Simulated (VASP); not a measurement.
Calculation: PBE GGA, VASP's PBE PAW potentials (set 64) (plane waves; VASP). Each cell was relaxed at this level.

Q: Which of these has an unstable (imaginary) mode at Γ?
A. Cd, P6_3/mmc (194)
B. MgF2, P4_2/mnm (136)
C. KTaO3, Pm-3m (221)
D. SrCl2, Fm-3m (225)

A: C, KTaO3, Pm-3m (221). Its optical Γ-point modes are 69i (×3), 179 (×3), 263 (×3), 505 (×3) cm⁻¹.
